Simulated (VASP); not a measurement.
Method: HSEsol screened hybrid, VASP's PBE PAW potentials (set 64) (plane waves; VASP 6.6.1).

The input files of a VASP run:

### INCAR
```
GGA  =  PS   # PBEsol
ISMEAR  =  0
LHFCALC  =  T
HFSCREEN  =  0.2   # 1/Angstrom
ALGO  =  Normal   # blocked Davidson
LASPH  =  T   # aspherical one-centre terms
ENCUT  =  520
LREAL  =  F   # projection in real space or not
NELM  =  60
PREC  =  Accurate
LCHARG  =  F
SYSTEM  =  HgS
LMAXMIX  =  6   # l cut-off of mixed one-centre charges
AEXX  =  0.25
LWAVE  =  F
EDIFF  =  1E-6   # SCF stop (eV)
ISIF  =  2   # forces and stress, cell fixed
SIGMA  =  0.05   # width (eV)
PRECFOCK  =  Fast
ISYM  =  3
```

KPOINTS_OPT:
```
named points and PBE's band edges
8
Reciprocal
  0.000000   0.000000   0.000000 1 ! GAMMA
 -0.500000  -0.500000   0.000000 1 ! X
  0.000000   0.000000   0.500000 1 ! L
 -0.500000  -0.250000   0.250000 1 ! W
 -0.375000   0.000000   0.375000 1 ! K
 -0.375000  -0.375000   0.250000 1 ! U
 -0.464290  -0.232140   0.267860 1 ! near an edge
 -0.464290  -0.464290   0.000000 1 ! near an edge
```

File KPOINTS:
```
Automatic
0
gamma
6 6 6
```

**POSCAR**
```
HgS
1
    0.0000000000     3.0002722796     3.0002722796
    3.0002722796     0.0000000000     3.0002722796
    3.0002722796     3.0002722796     0.0000000000
Hg S
1 1
Direct
  0.0000000000   0.0000000000   0.0000000000
  0.2500000000   0.2500000000   0.2500000000
```

POTCAR, in this order: Hg S (PBE.64 set). Program: vasp_std. Read from the step before: WAVECAR.

Unless said otherwise, spin-orbit coupling is left out, though it shifts the bands of the heavy elements here.

Task: What does the run give for the energy per atom (σ→0), pressure, band gap (over the mesh, the named points and PBE's band edges)?

Result: 
| Item | Value |
|---|---|
| energy per atom (σ→0) | -3.189 eV/atom |
| band gap (over the mesh, the named points and PBE's band edges) | 0.20 eV |
| pressure | -40.0 kbar |

OSZICAR:
```
...
DAV:   4    -0.637791135244E+01    0.16393E-03   -0.35483E-04   461   0.191E-01    0.412E-01
DAV:   5    -0.637783769592E+01    0.73657E-04   -0.41809E-05   451   0.659E-02    0.249E-01
DAV:   6    -0.637782046095E+01    0.17235E-04   -0.18658E-05   436   0.402E-02    0.152E-01
DAV:   7    -0.637781495968E+01    0.55013E-05   -0.30669E-06   426   0.182E-02    0.930E-02
DAV:   8    -0.637781308990E+01    0.18698E-05   -0.10259E-06   233   0.101E-02    0.566E-02
DAV:   9    -0.637781264643E+01    0.44347E-06   -0.59972E-07   218   0.684E-03
   1 F= -.63778126E+01 E0= -.63778087E+01  d E =-.798234E-05
       N       E                     dE             ncg
```

The compound is HgS in the zinc blende structure, metacinnabar; cinnabar is the stable form. It was relaxed first with PBE, which changed the volume by +8 %; the HSEsol run keeps that cell, so its pressure isn't zero.
